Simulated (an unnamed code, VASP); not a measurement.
## W (free-standing square W monolayer, spacing 3.069 A) in two plane-wave programs

Wanted: the spread between two codes on one cell, functional and k mesh. The cell is taken from a series of runs on this material, whose earlier steps may have relaxed, scaled, displaced or heated it; both programs get it as it stands.

Main program and level: unnamed code; plane waves, with VASP 6.6.1 beside it; PBEsol.

**1. The starting structure**

The cell holds 1 atom: 1 W. Its edges and angles: a = 3.069 Å, b = 3.069 Å, c = 14.000 Å, α = 90.0°, β = 90.0°, γ = 90.0°. As first built, before any earlier steps moved the atoms or strained the cell (in the runner's words): model lattice. Vacuum lies along c.

**2. The unnamed code: single point, PBEsol, pair 1**

The unnamed code runs on its default PAW (the set named soft_2) files.

With cell and atoms fixed, the geometry can't cause a difference; cores, projectors, grids and the points listed under the comparison can.

input.yaml

```yaml
crystal:
  lattice:
    - [3.069, 0.0, 0.0]
    - [0.0, 3.069, 0.0]
    - [0.0, 0.0, 14.0]
  atoms:
    - { symbol: W, position: [0.0, 0.0, 0.5], spin: 1.818 }
magnetization:
  spin_polarized: true
  initial_magnetization: 1.818
  spin_locking: { lock_magnetization: hard }
kpoints:
  mp_grid: { grid: [6, 6, 1] }
hamiltonian:
  xc: pbesol
scf:
  occupations: { method: fermi_dirac, width: 0.1 }
  max_iter: 120
  convergence: { dr2_threshold: 1.0e-08 }
basis:
  ecutwfc: 420.0
```

Launch:

```console
> dft run input.yaml --threads 1 --pin off --max-ram 2048MiB --backend cpu --events-out ev --progress --plain --runs-dir out
```

Numbers of over 12 decimals in the logs are rounded to 6 here.

Log:

```text
Engine: dft, x86_64-unknown-linux-gnu
Pseudopotentials: kind: paw
Pseudopotential: W, paw, valence charge 14, recommended cutoff 420 eV (normal), W.paw
Functional definition: PBEsol
  exchange = pbesol_x
  correlation = pbesol_c
Crystal: 1 atoms, lattice volume = 131.863 Å³
Basis set: ecut = 420 eV, 2583 PW (Γ)
Bands: 12, of which v1, the nominal top of the filled ones, is band 7 counted from 1 (6 counted from 0)
Symmetry: 16 space group operations
Space group: P4/mmm (ITA 123), of the structure as read, at distance tolerance 5.1e-5 Å
Magnetic group: BNS 123.339 (UNI 999), of the structure as read, at distance tolerance 5.1e-5 Å
k-points: 10 of 36
Non-local potential: W, projectors of the file, l = 0: 3, l = 1: 2, l = 2: 2, l = 3: 1
PAW form: soft (Blöchl's): semilocal exchange-correlation on the pseudo side does not see the compensation charge
PAW frozen core: W, regenerated for the run's functional, and the local potential with it (the file was generated under x = pbe(κ = 0.804, μ = 0.219515), c = pbe(β = 0.066725))
PAW one-centre angular grid: W, 590 points (default); XC on 64 Gauss nodes
Initial density: superposition of atomic densities (neutral atoms: chi_scale 0, normalization atom)
Starting moments: Σ|m| = 1.818 μB on 1 of 1 site
Initial wavefunctions: pseudopotential atomic-orbital guess
Functional: x = pbesol(κ = 0.804, μ = 0.123457), c = pbesol(β = 0.046)
iter 1 solved again at ethr=2.72e-3 eV; its pass at ethr=3.10e-3 eV (dr2=3.81e-1 eV) is discarded
SCF iter   1: F=—  HF=-10250.676541 eV  |F-HF|=—  |Δ(HF+E_count)|=         —  Δρ=1.25e-2 (↑1.08e-2 ↓1.25e-2)  dr2=3.87e-1  dr2_m=9.93e-2  M=1.818 μB ∫|m|=1.818 μB  β_m=0.30  ethr=2.72e-3  ⟨swp⟩=1.0  Hψ=1793  notcnv=0
preconditioner: auto → LDOS  [metal: Δε(μ)=0.046 eV  Ē_g=4.324 eV  σ=0.100 eV  W_gap=0.11  n_scr=8 (ndim 8)  ℏωp=7.9 eV  f_vac=0.648  D(μ)=3.50/eV (n_scr^D=20)]
spin=Collinear: LDOS preconditioning applied to the charge; magnetization (m = ρ↑ − ρ↓) channel mixes plain (no charge-response kernel on spin).
SCF iter   2: F=—  HF=-10250.671646 eV  |F-HF|=—  |Δ(HF+E_count)|=   4.90e-3  Δρ=9.45e-3 (↑9.13e-3 ↓9.45e-3)  dr2=2.01e-1  dr2_m=6.84e-2  M=1.818 μB ∫|m|=1.818 μB  β_m=0.65  ethr=2.72e-3  ⟨swp⟩=2.0  Hψ=282  notcnv=0
SCF iter   3: F=—  HF=-10250.736388 eV  |F-HF|=—  |Δ(HF+E_count)|=   6.47e-2  Δρ=2.11e-3 (↑1.73e-3 ↓2.11e-3)  dr2=2.08e-2  dr2_m=5.53e-4  M=1.818 μB ∫|m|=1.818 μB  β_m=0.68  ethr=1.43e-3  ⟨swp⟩=2.8  Hψ=519  notcnv=0
SCF iter   4: F=—  HF=-10250.740629 eV  |F-HF|=—  |Δ(HF+E_count)|=   4.24e-3  Δρ=9.90e-4 (↑9.90e-4 ↓7.89e-4)  dr2=3.39e-3  dr2_m=3.23e-4  M=1.818 μB ∫|m|=1.818 μB  β_m=0.84  ethr=1.49e-4  ⟨swp⟩=2.0  Hψ=364  notcnv=0
SCF iter   5: F=—  HF=-10250.742752 eV  |F-HF|=—  |Δ(HF+E_count)|=   2.12e-3  Δρ=2.48e-4 (↑2.28e-4 ↓2.48e-4)  dr2=2.02e-4  dr2_m=3.07e-5  M=1.818 μB ∫|m|=1.818 μB  β_m=0.89  ethr=2.42e-5  ⟨swp⟩=2.1  Hψ=342  notcnv=0
SCF iter   6: F=—  HF=-10250.742871 eV  |F-HF|=—  |Δ(HF+E_count)|=   1.20e-4  Δρ=7.91e-5 (↑6.35e-5 ↓7.91e-5)  dr2=9.85e-6  dr2_m=3.09e-6  M=1.818 μB ∫|m|=1.818 μB  β_m=0.94  ethr=1.44e-6  ⟨swp⟩=2.8  Hψ=454  notcnv=0
SCF iter   7: F=—  HF=-10250.742881 eV  |F-HF|=—  |Δ(HF+E_count)|=   9.92e-6  Δρ=1.54e-5 (↑1.00e-5 ↓1.54e-5)  dr2=5.08e-7  dr2_m=7.26e-8  M=1.818 μB ∫|m|=1.818 μB  β_m=0.97  ethr=7.03e-8  ⟨swp⟩=2.6  Hψ=377  notcnv=0
SCF iter   8: F=—  HF=-10250.742882 eV  |F-HF|=—  |Δ(HF+E_count)|=   6.31e-7  Δρ=1.95e-6 (↑1.95e-6 ↓1.49e-6)  dr2=1.33e-8  dr2_m=9.06e-10  M=1.818 μB ∫|m|=1.818 μB  β_m=0.99  ethr=3.63e-9  ⟨swp⟩=2.9  Hψ=393  notcnv=0
SCF iter   9: F=-10250.742882 eV  HF=-10250.742882 eV  |F-HF|=2.02e-10  |Δ(HF+E_count)|=   2.35e-8  Δρ=4.25e-7 (↑4.25e-7 ↓9.86e-8)  dr2=2.43e-10  dr2_m=5.84e-11  M=1.818 μB ∫|m|=1.818 μB  ethr=7.14e-11  ⟨swp⟩=1.0  Hψ=678  notcnv=0
SCF 1 converged in 9 iterations: F = -10250.742882 eV  dr2 = 2.43e-10
  greatest PAW one-centre occupation: 1.000 electrons in one spin orbital (limit 2), on the W atom at site 0 (counted from 0), in its partial waves of l = 0
SCF converged after 9 iterations
Stability checked in part: among states of this total moment the steps that led to this state did not find it unstable. No probe was made; neither looks for a lower state of another moment (fixed_total_moment; see scf.lower_state_search)
Magnetization: 1.8180 μB (7.9090 up, 6.0910 down)
Absolute magnetization: 1.8183 μB (∫|ρ↑−ρ↓|, with the PAW one-centre terms)
Spin contamination: 0.0021 ħ² per cell (⟨S²⟩ above its minimum at these occupations)
Per-site moments (μB) at R_I (Å): [(1.284918, 1.2659625)]
Free energy (F): -10250.742882 eV
Harris-Foulkes:  -10250.742882 eV  (|F-HF|=2.02e-10)
Internal energy: -10250.672130 eV  (E = F + TS)
E sigma→0 (E₀):  -10250.707506 eV
Entropy (-TS):   -0.070752 eV (-70.752 meV/atom)
Fermi energy:    -1.499657 (↑ -1.431042, ↓ -1.568273) eV
--- Per-component energies (eV) ---
  E_band       = -407.722016
  E_kinetic    = 437.148886
  E_local      = -4313.062200  (includes V_loc(G=0)·N_el)
  E_nonlocal   = 6.776507
  E_hartree    = 1908.203957
  E_xc         = -256.899796
  E_vxc        = -227.814803  (∫ρ·V_xc dr)
  E_paw        = -8436.218039  (= ΣΔE_a)
  E_vpaw       = -127.178152  (= ΣTr[D̂ρ^β])
  E_aug_tail   = -0.000065  (compensation charges beyond the density's cutoff)
  E_ewald      = 403.156828
  E_core_change = 0.221792  (= ΣΔE_core)
  E_smearing   = -0.070752  (= −TS)
  E_closure    = 0.000000  (closes the sum)
  Σ components = -10250.742882   (vs F -10250.742882, Δ=0.00e0)
```

Wall time 3.2 s (1 thread of AMD EPYC 7R43 (Zen 3), shared host); peak memory 0.37 GiB.

**3. VASP: single point, PBEsol, pair 1**

The same cell, functional, mesh and smearing now go to VASP, with its own data sets.

Lines of VASP's logs that name or quote its potential files are left out.

INCAR

```
SYSTEM = W
PREC = Accurate
ENCUT = 520
EDIFF = 1E-06
NELM = 200
ISMEAR = -1
SIGMA = 0.1
LREAL = .FALSE.
ALGO = Normal
GGA = PS
NBANDS = 10
ISPIN = 2
MAGMOM = 1.28
LASPH = .TRUE.
LMAXMIX = 4
LORBIT = 11
LWAVE = .FALSE.
LCHARG = .FALSE.
ISIF = 2
NUPDOWN = 1.818
GGA_COMPAT = .FALSE.
```

POSCAR

```
W
1.0
    3.0690000000      0.0000000000      0.0000000000
    0.0000000000      3.0690000000      0.0000000000
    0.0000000000      0.0000000000     14.0000000000
W
1
Direct
    0.0000000000      0.0000000000      0.5000000000
```

KPOINTS

```
Automatic mesh
0
Gamma
6 6 1
0 0 0
```

The projector-augmented-wave data sets are W (PBE family, release 64).

Launch:

```console
> mpirun -np 1 vasp_std
```

Log:

```text
[banner, memory and clock lines left out]
running    1 mpi-ranks, on    1 nodes
 distrk:  each k-point on    1 cores,    1 groups
 distr:  one band on    1 cores,    1 groups

 POSCAR found type information on POSCAR W
 POSCAR found :  1 types and       1 ions
|                                                                             |
|               ----> ADVICE to this user running VASP <----                  |
|                                                                             |
|     You enforced a specific xc type in the INCAR file but a different       |
|     [... a line on the potential file left out ...]
|     I HOPE YOU KNOW WHAT YOU ARE DOING!                                     |
|                                                                             |

 LDA part: xc-table for (Slater+PW92), standard interpolation
 POSCAR, INCAR and KPOINTS ok, starting setup
 FFT: planning ... GRIDC
 FFT: planning ... GRID_SOFT
 FFT: planning ... GRID
 WAVECAR not read
 entering main loop
       N       E                     dE             d eps       ncg     rms          rms(c)
DAV:   1     0.153926115501E+02    0.15393E+02   -0.16386E+03   400   0.364E+02
DAV:   2    -0.625971081003E+01   -0.21652E+02   -0.20108E+02   660   0.587E+01
DAV:   3    -0.835016119692E+01   -0.20905E+01   -0.19417E+01   546   0.209E+01
DAV:   4    -0.838740614260E+01   -0.37245E-01   -0.36988E-01   476   0.289E+00
DAV:   5    -0.838776555363E+01   -0.35941E-03   -0.35929E-03   474   0.304E-01    0.674E+00
DAV:   6    -0.777962505737E+01    0.60814E+00   -0.32693E+00   428   0.606E+00    0.242E+00
DAV:   7    -0.776257965631E+01    0.17045E-01   -0.27469E-01   430   0.215E+00    0.132E+00
DAV:   8    -0.780006581909E+01   -0.37486E-01   -0.84105E-03   416   0.457E-01    0.562E-01
DAV:   9    -0.789066685136E+01   -0.90601E-01   -0.32603E-02   408   0.698E-01    0.211E-01
DAV:  10    -0.793479568171E+01   -0.44129E-01   -0.17427E-02   436   0.474E-01    0.100E-01
DAV:  11    -0.795582367751E+01   -0.21028E-01   -0.86831E-03   402   0.323E-01    0.631E-02
DAV:  12    -0.796446943035E+01   -0.86458E-02   -0.54993E-03   440   0.229E-01    0.370E-02
DAV:  13    -0.796464605646E+01   -0.17663E-03   -0.15478E-04   444   0.651E-02    0.202E-02
DAV:  14    -0.796478998999E+01   -0.14393E-03   -0.51715E-05   418   0.454E-02    0.685E-03
DAV:  15    -0.796487831026E+01   -0.88320E-04   -0.68051E-06   406   0.170E-02    0.427E-03
DAV:  16    -0.796498944620E+01   -0.11114E-03   -0.12439E-05   416   0.241E-02    0.392E-03
DAV:  17    -0.796505938366E+01   -0.69937E-04   -0.10931E-05   414   0.194E-02    0.203E-03
DAV:  18    -0.796505308323E+01    0.63004E-05   -0.38011E-06   426   0.784E-03    0.191E-03
DAV:  19    -0.796506552999E+01   -0.12447E-04   -0.34276E-07   412   0.253E-03    0.114E-03
DAV:  20    -0.796509306508E+01   -0.27535E-04   -0.19200E-06   426   0.362E-03    0.379E-04
DAV:  21    -0.796509928381E+01   -0.62187E-05   -0.25762E-07   410   0.144E-03    0.224E-04
DAV:  22    -0.796510060042E+01   -0.13166E-05   -0.18725E-08   366   0.506E-04    0.120E-04
DAV:  23    -0.796510161030E+01   -0.10099E-05   -0.26704E-08   378   0.423E-04    0.560E-05
DAV:  24    -0.796510186523E+01   -0.25493E-06   -0.30341E-09   390   0.143E-04
   1 F= -.79651019E+01 E0= -.79291241E+01  d E =-.719555E-01  mag=     1.8180
```

From OUTCAR (step 3):

```text
ion  position               nearest neighbor table
   1  0.000  0.000  0.500-

  LATTYP: Found a simple tetragonal cell.
 ALAT       =     3.0690000000
 C/A-ratio  =     4.5617464972

 Subroutine GETGRP returns: Found 16 space group operations
 (whereof 16 operations were pure point group operations)

The static configuration has the point symmetry D_4h.

 Found     10 irreducible k-points:

   k-points           NKPTS =     10   k-points in BZ     NKDIM =     10   number of bands    NBANDS=     10

   dimension x,y,z NGX =    24 NGY =   24 NGZ =  108
   dimension x,y,z NGXF=    48 NGYF=   48 NGZF=  216

   ENCUT  =  520.0 eV  38.22 Ry    6.18 a.u.   5.71  5.71 26.03*2*pi/ulx,y,z

   NELECT =       6.0000    total number of electrons

 k-points in reciprocal lattice and weights: Automatic mesh
   0.00000000  0.00000000  0.00000000       0.028
   0.16666667  0.00000000  0.00000000       0.111
   0.33333333  0.00000000  0.00000000       0.111
   0.50000000  0.00000000  0.00000000       0.056
   0.16666667  0.16666667  0.00000000       0.111
   0.33333333  0.16666667  0.00000000       0.222
   0.50000000  0.16666667  0.00000000       0.111
   0.33333333  0.33333333  0.00000000       0.111
   0.50000000  0.33333333  0.00000000       0.111
   0.50000000  0.50000000  0.00000000       0.028

 average (electrostatic) potential at core
       1 -49.0752

 E-fermi :  -3.3788

 spin component 1
 k-point     1 :       0.0000    0.0000    0.0000
  band No.  band energies     occupation
      1      -8.3570      1.00000
      2      -5.6308      1.00000
      3      -4.6600      1.00000
      4      -2.5240      0.00074
      5      -2.2749      0.00006
      6      -2.2749      0.00006
      7      -1.0313      0.00000
      8       1.2179      0.00000
    ...

 k-point     2 :       0.1667    0.0000    0.0000
  band No.  band energies     occupation
      1      -7.7654      1.00000
      2      -5.2363      1.00000
      3      -4.4569      0.99999
      4      -3.6267      0.97845
      5      -2.2109      0.00003
      6      -1.5334      0.00000
      7      -1.2061      0.00000
      8       1.6314      0.00000
      9       2.7174      0.00000
    ...

 k-point     3 :       0.3333    0.0000    0.0000
  band No.  band energies     occupation
      1      -6.5901      1.00000
      2      -4.6259      1.00000
      3      -4.3190      0.99998
      4      -3.6219      0.97741
      5      -2.3692      0.00016
      6      -2.0793      0.00001
      7       0.1233      0.00000
      8       2.8268      0.00000
      9       3.1585      0.00000
    ...

 k-point     4 :       0.5000    0.0000    0.0000
  band No.  band energies     occupation
      1      -6.0478      1.00000
      2      -5.0091      1.00000
      3      -3.9530      0.99916
      4      -2.7294      0.00573
      5      -2.4251      0.00027
      6      -2.0116      0.00000
      7       1.0865      0.00000
      8       1.3097      0.00000
    ...

 k-point     5 :       0.1667    0.1667    0.0000
  band No.  band energies     occupation
      1      -7.1257      1.00000
      2      -4.8494      1.00000
      3      -4.2909      0.99997
      4      -3.7632      0.99441
      5      -2.8655      0.02197
      6      -2.1115      0.00001
      7      -0.3559      0.00000
      8       2.0452      0.00000
      9       3.2333      0.00000
    ...

 k-point     6 :       0.3333    0.1667    0.0000
  band No.  band energies     occupation
      1      -5.8408      1.00000
      2      -4.4870      1.00000
      3      -4.0897      0.99979
      4      -3.8032      0.99625
      5      -2.9212      0.03771
      6      -2.5337      0.00081
      7       0.9707      0.00000
      8       3.2467      0.00000
      9       3.8082      0.00000
    ...

  Total       -7.8517146     -7.8517146     -0.0061316      0.0000000      0.0000000     -0.0000000
  in kB      -95.4010769    -95.4010769     -0.0745006      0.0000000      0.0000000     -0.0000000
  external PRESSURE =     -63.6255515 kB  Pullay stress =       0.0000000 kB

  energy-cutoff  :      520.00
  volume of cell :      131.86
      direct lattice vectors                 reciprocal lattice vectors
     3.069000000  0.000000000  0.000000000     0.325839036  0.000000000  0.000000000
     0.000000000  3.069000000  0.000000000     0.000000000  0.325839036  0.000000000
     0.000000000  0.000000000 14.000000000     0.000000000  0.000000000  0.071428571

 POSITION                                       TOTAL-FORCE (eV/Angst)
 -----------------------------------------------------------------------------------
      0.00000      0.00000      7.00000         0.000000      0.000000      0.000000
 -----------------------------------------------------------------------------------
    total drift:                                0.000000     -0.000000     -0.000000

  FREE ENERGIE OF THE ION-ELECTRON SYSTEM (eV)
  ---------------------------------------------------
  free  energy   TOTEN  =        -7.9651018652 eV

  energy  without entropy=       -7.8931463905  energy(sigma->0) =       -7.92912413

 total charge
# of ion       s       p       d       tot
------------------------------------------
    1        0.588   0.187   3.626   4.401

 magnetization (x)
# of ion       s       p       d       tot
------------------------------------------
    1        0.085   0.030   1.314   1.429

[... 6 further parts left out ...]
```

The data set W keeps the semicore shell frozen, which is cheaper and a little less accurate.

**4. Comparison**

Known differences besides the potentials themselves: VASP starts from the moments at which the unnamed code ended; the data sets hold 14 valence electrons in the unnamed code (on its default PAW (the set named soft_2) files) and 6 in VASP; the cutoff is 420 eV in the unnamed code and 520 eV in VASP; the unnamed code makes its cores anew for this functional, VASP keeps those of its PBE data sets; site moments are counted in spheres of each program's own size. Total energies have different zeros and are not compared.

Both answers:

| quantity | unnamed code | VASP | difference |
| --- | --- | --- | --- |
| total moment, fixed by the input (μB) | 1.82 | 1.82 | 0.00 |
| moment on W1 (μB) | 1.28 | 1.43 | -0.14 |

Where the cell holds vacuum, a pressure given here is an average over it and none of the material.

**5. The unnamed code: single point, PBEsol, pair 2**

With cell and atoms fixed, the geometry can't cause a difference; cores, projectors, grids and the points listed under the comparison can.

The cell is taken from a series of runs on this material, whose earlier steps may have relaxed, scaled, displaced or heated it; both programs get it as it stands.

input.yaml, the sections that differ from step 2:

```yaml
crystal:
  lattice:
    - [3.069, 0.0, 0.0]
    - [0.0, 3.069, 0.0]
    - [0.0, 0.0, 14.0]
  atoms:
    - { symbol: W, position: [0.0, 0.0, 0.5], spin: 2.045 }
magnetization:
  spin_polarized: true
  initial_magnetization: 2.045
  spin_locking: { lock_magnetization: hard }
# kpoints, hamiltonian, scf, basis: as in step 2
```

Launch:

```console
> dft run input.yaml --threads 1 --pin off --max-ram 2048MiB --backend cpu --events-out ev --progress --plain --runs-dir out
```

Log:

```text
[...]
Crystal: 1 atoms, lattice volume = 131.863 Å³
Basis set: ecut = 420 eV, 2583 PW (Γ)
Bands: 13, of which v1, the nominal top of the filled ones, is band 7 counted from 1 (6 counted from 0)
Symmetry: 16 space group operations
[...]
k-points: 10 of 36
[...]
Starting moments: Σ|m| = 2.045 μB on 1 of 1 site
[...]
SCF iter   9: F=-10250.715592 eV  HF=-10250.715592 eV  |F-HF|=1.27e-9  |Δ(HF+E_count)|=   3.44e-8  Δρ=2.23e-7 (↑2.23e-7 ↓2.19e-7)  dr2=1.87e-10  dr2_m=2.68e-12  M=2.045 μB ∫|m|=2.045 μB  ethr=6.96e-11  ⟨swp⟩=1.0  Hψ=775  notcnv=0
SCF 1 converged in 9 iterations: F = -10250.715592 eV  dr2 = 1.87e-10
[...]
SCF converged after 9 iterations
[...]
Magnetization: 2.0450 μB (8.0225 up, 5.9775 down)
Absolute magnetization: 2.0453 μB (∫|ρ↑−ρ↓|, with the PAW one-centre terms)
[...]
Per-site moments (μB) at R_I (Å): [(1.452341, 1.2659625)]
Free energy (F): -10250.715592 eV
[...]
Internal energy: -10250.627834 eV  (E = F + TS)
E sigma→0 (E₀):  -10250.671713 eV
Entropy (-TS):   -0.087758 eV (-87.758 meV/atom)
Fermi energy:    -1.366075 (↑ -1.221329, ↓ -1.510821) eV
[...]
```

Run time: 3 s. Hardware: 1 thread of AMD EPYC 7R43 (Zen 3), shared host; peak memory 0.37 GiB.

(Part 1 of 2 ends here.)

[Lines on the potential files, build, host, timing and source positions are cut from VASP's logs without a mark.]

[Logs are printed without paths, hosts, clocks, repeated set-up lines and the standing remarks that a program may print on its own settings, such as how far it seeks lower states.]

[Hosts, paths, dates, database ids (printed as entryN), source tags and the programs' standing remarks are cut or masked in the printed files.]

[VASP runs that did not converge can be left out without a line of their own.]
